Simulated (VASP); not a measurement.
All values below come from LDA (Ceperley-Alder, Perdew-Zunger), VASP's LDA PAW potentials (set 64) (plane waves; VASP). Each cell was relaxed at this level, without spin-orbit coupling.

Q: Which of these comes out without a gap?
A. CuAu, P4/mmm (123)
B. BaHfO3, Pm-3m (221)
C. CaF2, Fm-3m (225)
D. ZrS2, P-3m1 (164)

A: A, CuAu, P4/mmm (123). The others have gaps of 3.47 eV (BaHfO3, Pm-3m (221)), 0.45 eV (ZrS2, P-3m1 (164)), 7.31 eV (CaF2, Fm-3m (225)).
